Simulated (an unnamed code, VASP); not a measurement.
# Pd3Pt2 (Pt-Pd-Pd-Pd-Pt stack, (111) layers) in two plane-wave programs, part 3 of 3

Wanted: the spread between two codes on one cell, functional and k mesh. The cell is taken from a series of runs on this material, whose earlier steps may have relaxed, scaled, displaced or heated it; both programs get it as it stands.

VASP 6.6.1 and the unnamed code.

So far: Starting point; VASP: zone-centre phonons, LDA.

## 3. The unnamed code: zone-centre phonons, LDA

Level of this step: the unnamed code beside VASP: Kohn-Sham DFT, plane waves, LDA (unnamed code).

The unnamed code runs on its PAW soft_1 files.

The same cell, functional (in two slightly different forms), mesh and smearing now go to the unnamed code, which takes its cutoff from its data sets.

Input file input.yaml:

```yaml
crystal:
  lattice:
    - [2.6748745994, -2.8073e-06, 0.0]
    - [-1.3374348685, 2.3165107586, 0.0]
    - [0.0, 0.0, 41.7671398593]
  atoms:
    - { symbol: Pt, position: [0.0, 0.0, 0.1312663191] }
    - { symbol: Pd, position: [0.3333333333, 0.6666666667, 0.1857999122] }
    - { symbol: Pd, position: [0.6666666667, 0.3333333333, 0.2392259808] }
    - { symbol: Pd, position: [0.0, 0.0, 0.2926520495] }
    - { symbol: Pt, position: [0.3333333333, 0.6666666667, 0.3471856426] }
  periodic: [true, true, false]
kpoints:
  mp_grid: { grid: [9, 9, 1] }
hamiltonian:
  xc: lda
  pseudopotentials: { kind: paw, paw: { folder: soft_1 }, xc_functional: pbe }
scf:
  occupations: { method: methfessel_paxton, width: 0.2 }
output:
  eigenvalues: true
phonons:
  method: dfpt
  qmesh: [3, 3, 1]
  temperatures: { t_max: 1000, t_step: 50 }
  qpath:
    path:
      - [0.0, 0.0, 0.0]
      - [0.5, 0.0, 0.0]
      - [0.33333333, 0.33333333, 0.0]
      - [0.0, 0.0, 0.0]
    npoints: 10
  electrical_resistivity:
    mesh: [18, 18, 1]
    temperatures: [20.0, 50.0, 77.0, 100.0, 150.0, 200.0, 300.0, 400.0, 600.0, 800.0]
  superconductivity: { mesh: [18, 18, 1] }
```

On the command line:

```sh
$ dft run input.yaml --threads 4 --pin off --max-ram 12288MiB --backend cpu --events-out ev --progress --plain --runs-dir out
```

Numbers of over 12 decimals in the logs are rounded to 6 here.

What it wrote:

```text
Warning: crystal.symmetry: narrowed to the stabiliser of the run's FFT grids — unitary ops 12 → 6. A phonons.method: dfpt run fills in the rows of the dynamical matrix that it does not solve by its symmetry operations, which is exact only for operations that map its FFT grids onto themselves: filled in by any other, the frequencies could depend on the order in which like atoms are typed, or, by more than the grids' own error, on where the crystal sits among the grids' points. Excluded: 6 operations. The run can therefore solve more perturbations, solve them on more k-points, or both, and cost more. [rest of the remark cut]
Engine: dft, aarch64-unknown-linux-gnu
Pseudopotentials: kind: paw
Pseudopotential: Pt, paw, valence charge 18, recommended cutoff 420 eV (normal), soft_1/Pt.paw
Pseudopotential: Pd, paw, valence charge 18, recommended cutoff 420 eV (normal), soft_1/Pd.paw
Functional definition: SPW92
  exchange = slater_x
  correlation = pw_c
Crystal: 5 atoms, lattice volume = 258.805 Å³
Basis set: ecut = 420 eV, 5149 PW (Γ), exchange–correlation on 36×36×576 points (8 copies of the dense FFT grid, shifted against one another)
Bands: 54, of which v1, the nominal top of the filled ones, is band 45 counted from 1 (44 counted from 0)
Symmetry: 12 space group operations
k-points: 12 of 81 (irreducible under 6 space group operations, time reversal used)
Non-local potential: Pt, projectors of the file, l = 0: 3, l = 1: 2, l = 2: 2, l = 3: 1
Non-local potential: Pd, projectors of the file, l = 0: 2, l = 1: 2, l = 2: 2, l = 3: 1
PAW form: soft (Blöchl's): semilocal exchange-correlation on the pseudo side does not see the compensation charge
PAW frozen core: Pt, regenerated for the run's functional, and the local potential with it (the file was generated under x = pbe(κ = 0.804, μ = 0.219515), c = pbe(β = 0.066725))
PAW frozen core: Pd, regenerated for the run's functional, and the local potential with it (the file was generated under x = pbe(κ = 0.804, μ = 0.219515), c = pbe(β = 0.066725))
PAW one-centre angular grid: Pt, 590 points (default); XC on 64 Gauss nodes
PAW one-centre angular grid: Pd, 590 points (default); XC on 64 Gauss nodes
Initial density: superposition of atomic densities (neutral atoms: chi_scale 0, normalization atom)
Initial wavefunctions: pseudopotential atomic-orbital guess
Functional: x = slater, c = lda
SCF iter   1: F=—  HF=-45033.231269 eV  |F-HF|=—  |Δ(HF+E_count)|=         —  Δρ=1.15e-1  dr2=1.43e2  ethr=3.10e-3  ⟨swp⟩=19.1  Hψ=5126  notcnv=0
preconditioner: auto → LDOS  [metal: Δε(μ)=0.043 eV  Ē_g=7.438 eV  σ=0.200 eV  W_gap=0.18  n_scr=30 (ndim 8)  ℏωp=16.3 eV  f_vac=0.694  D(μ)=5.90/eV (n_scr^D=26)  β→1.0]
SCF iter   2: F=—  HF=-45033.730093 eV  |F-HF|=—  |Δ(HF+E_count)|=   4.99e-1  S|Δr|=    0.00e0  Δρ=1.22e-1  dr2=5.05e1  ethr=3.10e-3  ⟨swp⟩=4.8  Hψ=2122  notcnv=0  defer=18
[...]
ASR residual: 2.257e-5 → 0.000e0 eV/Å²; symmetrization residual: 1.083e-6 eV/Å²
  The last average, over the group as it would stand without the narrowing to the FFT grids, took up to 1.035e-6 eV/Å² of the zone centre's force constants
  ASR residual per site (eV/Å²): 2.83e-6 1.30e-5 2.26e-5 1.50e-5 2.98e-6
  Γ frequencies (cm⁻¹): 0.00 0.00 0.00 17.44 17.44 38.29 38.29 58.40 77.41 77.41 105.47 105.47 129.36 187.76 232.26
--- Phonons (arbitrary-q DFPT): 3 irreducible q on the 3×3×1 mesh ---
  q = [0.0000, 0.0000, 0.0000] (star 1, of the zone-centre solve; hermiticity 1.80e-7, symmetrization 2.31e-8, taken by the last average 8.58e-8): -0.00 -0.00 0.00 17.44 17.44 38.29 38.29 58.40 77.41 77.41 105.47 105.47 129.36 187.76 232.26
  q = [0.0000, 0.3333, 0.0000] (star 6, 15 solved perturbations in 1035 linear systems a pass and spin channel, the states on 81 of 81 k-point pairs; hermiticity 1.54e-7, symmetrization 7.69e-8, taken by the last average 5.52e-8): 53.14 61.57 98.17 99.69 106.81 115.13 133.18 133.77 152.67 153.10 176.92 193.68 212.95 225.10 229.36
  q = [0.3333, 0.3333, 0.0000] (star 2, 10 solved perturbations in 500 linear systems a pass and spin channel, the states on 81 of 81 k-point pairs; hermiticity 2.34e-8, symmetrization 7.36e-9, taken by the last average 6.02e-8): 70.15 70.15 99.95 99.95 127.67 128.51 137.00 153.13 153.13 201.61 201.61 209.37 220.07 220.39 220.39
  sum rule: each row above includes the acoustic sum rule's correction from the zone centre's row sums; it moved no ω² by more than (0.24 cm⁻¹)²
  mesh force constants: q→R imaginary residual 0.00e0; ASR residual 2.257e-5 → 0.000e0 eV/Å²; symmetrization residual 8.882e-15 eV/Å²
  interpolated dispersion: 31 rows × 15 modes
  density of states and harmonic sums: on the 27×27×1 q-mesh, interpolated from the force constants of a 3×3×1 supercell (no non-analytic term)
  largest difference from the sums on the solved wave vectors: F 5.54e-2 eV, S 8.31e-5 and C_V 2.77e-5 eV/K
  zero-point energy: 0.129390 eV/cell   skipped modes (ω ≤ 0): 4, of them read as no rigid motion or as one in doubt: 1 (8.230e-3 modes/cell left out, lowest -3.36 cm⁻¹)   left out of the sums: 8.23e-4 of the cell's modes: C_V's classical limit lies that fraction below 3 k_B per atom; for a crystal, a wire or a layer, F and S can be off by more, and a phonons.interpolated_qmesh denser along its periods is the remedy for the sampling
--- Electrical resistivity: potentials and phonons of a 3×3×1 supercell ---
[...]
18×18×1                     6.2682              3.9677    0.5033    0.6479          10.534
          9×9×1                     7.3551              4.1251    0.5529    0.7985          10.395
  resistivity on the deck's mesh, µΩ·cm:
     T (K)       trace/2  mesh converged            xx            yy            zz    lowest order   relaxation time
     20.00     2.2929e-1              no     2.2929e-1     2.2929e-1      0.0000e0       3.6737e-1         2.5193e-1
     50.00      3.4379e0              no      3.4379e0      3.4379e0      0.0000e0        4.3136e0          3.3704e0
     77.00      8.2999e0              no      8.2999e0      8.2999e0      0.0000e0        9.6774e0          7.9697e0
    100.00      1.2845e1              no      1.2845e1      1.2845e1      0.0000e0        1.4597e1          1.2267e1
    150.00      2.2772e1              no      2.2772e1      2.2772e1      0.0000e0        2.5347e1          2.1679e1
    200.00      3.2287e1              no      3.2287e1      3.2287e1      0.0000e0        3.5728e1          3.0718e1
    300.00      4.9273e1              no      4.9273e1      4.9273e1      0.0000e0        5.5008e1          4.6839e1
    400.00      6.3469e1              no      6.3469e1      6.3469e1      0.0000e0        7.2453e1          6.0319e1
    600.00      8.5532e1              no      8.5532e1      8.5532e1      0.0000e0        1.0304e2          8.1454e1
    800.00      1.0185e2             yes      1.0185e2      1.0185e2      0.0000e0        1.2924e2          9.7621e1
  sheet resistance at 20 K: 0.5490 Ω
  mean free path at 20 K (of a tensor half of its trace): 1030 nm by what each carries, 508 by the Fermi surface alone
  sheet resistance at 50 K: 8.231 Ω
  mean free path at 50 K (of a tensor half of its trace): 56.9 nm by what each carries, 33.9 by the Fermi surface alone
  sheet resistance at 77 K: 19.87 Ω
  mean free path at 77 K (of a tensor half of its trace): 21.9 nm by what each carries, 14.0 by the Fermi surface alone
  Hall coefficient in a weak field at 77 K (along the normal): 1.167e-10 m³/C (as a tensor it moves by 12.3 % between the two finest meshes); by each state's relaxation time: 1.146e-10 m³/C; by a constant relaxation time: (none: it, or that of a finer mesh, parts from a neighbouring mesh's by over half of the finer one's)
  sheet resistance at 100 K: 30.75 Ω
  mean free path at 100 K (of a tensor half of its trace): 13.7 nm by what each carries, 9.07 by the Fermi surface alone
  Hall coefficient in a weak field at 100 K (along the normal): 1.242e-10 m³/C (as a tensor it moves by 6.4 % between the two finest meshes); by each state's relaxation time: 1.113e-10 m³/C; by a constant relaxation time: -3.247e-11 m³/C
  sheet resistance at 150 K: 54.52 Ω
  mean free path at 150 K (of a tensor half of its trace): 7.51 nm by what each carries, 5.12 by the Fermi surface alone
  Hall coefficient in a weak field at 150 K (along the normal): 1.154e-10 m³/C (as a tensor it moves by 2.2 % between the two finest meshes); by each state's relaxation time: 9.522e-11 m³/C; by a constant relaxation time: -5.318e-11 m³/C
  sheet resistance at 200 K: 77.30 Ω
  mean free path at 200 K (of a tensor half of its trace): 5.29 nm by what each carries, 3.61 by the Fermi surface alone
  Hall coefficient in a weak field at 200 K (along the normal): 9.235e-11 m³/C (as a tensor it moves by 8.5 % between the two finest meshes); by each state's relaxation time: 7.060e-11 m³/C; by a constant relaxation time: -6.750e-11 m³/C
  sheet resistance at 300 K: 118.0 Ω
  mean free path at 300 K (of a tensor half of its trace): 3.68 nm by what each carries, 2.37 by the Fermi surface alone
  Hall coefficient in a weak field at 300 K (along the normal): 4.041e-11 m³/C (as a tensor it moves by 12.3 % between the two finest meshes); by each state's relaxation time: (none: it, or that of a finer mesh, parts from a neighbouring mesh's by over half of the finer one's); by a constant relaxation time: -8.248e-11 m³/C
  sheet resistance at 400 K: 152.0 Ω
  mean free path at 400 K (of a tensor half of its trace): 3.15 nm by what each carries, 1.84 by the Fermi surface alone
  Hall coefficient in a weak field at 400 K (along the normal): (none: it, or that of a finer mesh, parts from a neighbouring mesh's by over half of the finer one's) (as a tensor it moves by 168.7 % between the two finest meshes); by each state's relaxation time: -2.671e-11 m³/C; by a constant relaxation time: -8.545e-11 m³/C
  sheet resistance at 600 K: 204.8 Ω
  mean free path at 600 K (of a tensor half of its trace): 2.84 nm by what each carries, 1.36 by the Fermi surface alone
  Hall coefficient in a weak field at 600 K (along the normal): (none: it, or that of a finer mesh, parts from a neighbouring mesh's by over half of the finer one's) (as a tensor it moves by 112.4 % between the two finest meshes); by each state's relaxation time: -6.361e-11 m³/C; by a constant relaxation time: -7.282e-11 m³/C
  sheet resistance at 800 K: 243.9 Ω
  mean free path at 800 K (of a tensor half of its trace): 2.82 nm by what each carries, 1.14 by the Fermi surface alone
  Hall coefficient in a weak field at 800 K (along the normal): (none: it, or that of a finer mesh, parts from a neighbouring mesh's by over half of the finer one's) (as a tensor it moves by 2097.7 % between the two finest meshes); by each state's relaxation time: -6.397e-11 m³/C; by a constant relaxation time: -5.023e-11 m³/C
  the resistivity times a path that all electrons share, by the Fermi surface of the deck's mesh alone (half of the trace): 1.166e-15 Ω·m²
  not converged in the mesh (λ; λ_tr; the resistivity at 20 K by 15.19 %; the resistivity at 50 K by 3.96 %; the resistivity at 77 K by 2.50 %; the resistivity at 100 K by 4.98 %; the resistivity at 150 K by 8.27 %; the resistivity at 200 K by 10.25 %; the resistivity at 300 K by 11.06 %; the resistivity at 400 K by 9.15 %; the resistivity at 600 K by 3.16 %): between neighbouring meshes, the two finest first, λ move [...]
  vibrations of 9 cells: unjudged by the run; compare a larger repeat
  the changes of the potential over all sites missed a rigid shift's by 0.74 % (the site terms' by 0.01 %)
  at the force constants' own smearing the fine mesh and the k-points of their solves give squared frequencies that differ by 26.3 % of the larger at the most, at (0.3333, 0.3333, 0)
Error: SIGTERM received: superconductivity: stopped among the iterations of the Eliashberg equations
The harmonic force constants that this run solved are whole in <dir>
```

Wall time 22 min (4 threads of Arm Neoverse V1, shared host); peak memory 3.8 GiB.

## 4. Side by side

Known differences besides the potentials themselves: the unnamed code cuts the interaction across the vacuum, VASP repeats the sheet without a dipole correction; VASP's run holds the zone centre alone; the data sets hold 90 valence electrons in the unnamed code (on its PAW soft_1 files) and 50 in VASP; the cutoff is 420 eV in the unnamed code and 500 eV in VASP; VASP's log shows a relativistic correction to its local exchange, the unnamed code's none. Total energies have different zeros and are not compared.

Both answers:

| quantity | unnamed code | VASP | difference |
| --- | --- | --- | --- |
| optical mode 1 to 2 (cm⁻¹) | 17.4 | 17.4 | 0.0 |
| optical mode 3 to 4 (cm⁻¹) | 38.3 | 38.5 | -0.2 |
| optical mode 5 (cm⁻¹) | 58.4 | 58.7 | -0.58 % |
| optical mode 6 to 7 (cm⁻¹) | 77.4 | 77.4 | -0.01 % |
| optical mode 8 to 9 (cm⁻¹) | 105.5 | 105.4 | +0.06 % |
| optical mode 10 (cm⁻¹) | 129.4 | 130.2 | -0.65 % |
| optical mode 11 (cm⁻¹) | 187.8 | 188.4 | -0.32 % |
| optical mode 12 (cm⁻¹) | 232.3 | 232.0 | +0.13 % |

Modes are paired by rising frequency, not by their patterns, so a pair may set unlike modes beside each other; they are those without the splitting of longitudinal modes. Where the cell holds vacuum, a pressure given here is an average over it and none of the material.

## 5. Results

```
r.m.s. difference of the optical zone-centre modes, each program's sorted by frequency (zone-centre phonons, LDA) : 0.34 cm⁻¹
difference in optical mode 10 (zone-centre phonons, LDA)                                                          : -0.7 %
```

In words: The r.m.s. difference of the optical zone-centre modes, each program's sorted by frequency is 0.34 cm⁻¹ (zone-centre phonons, LDA). The data sets hold unlike numbers of valence electrons (90 in the unnamed code and 50 in VASP), so part of the differences may come from the potentials. Among the rows given in per cent, the largest difference of the zone-centre phonons, LDA pair is in optical mode 10, -0.7 %. Such differences can come from data sets, numerical settings and the points named under the comparisons, not from the functional's error against experiment.

[Lines on the potential files, build, host, timing and source positions are cut from VASP's logs without a mark.]

[Logs are printed without paths, hosts, clocks, repeated set-up lines and the standing remarks that a program may print on its own settings, such as how far it seeks lower states.]

[Hosts, paths, dates, database ids (printed as entryN), source tags and the programs' standing remarks are cut or masked in the printed files.]

[VASP runs that did not converge can be left out without a line of their own.]
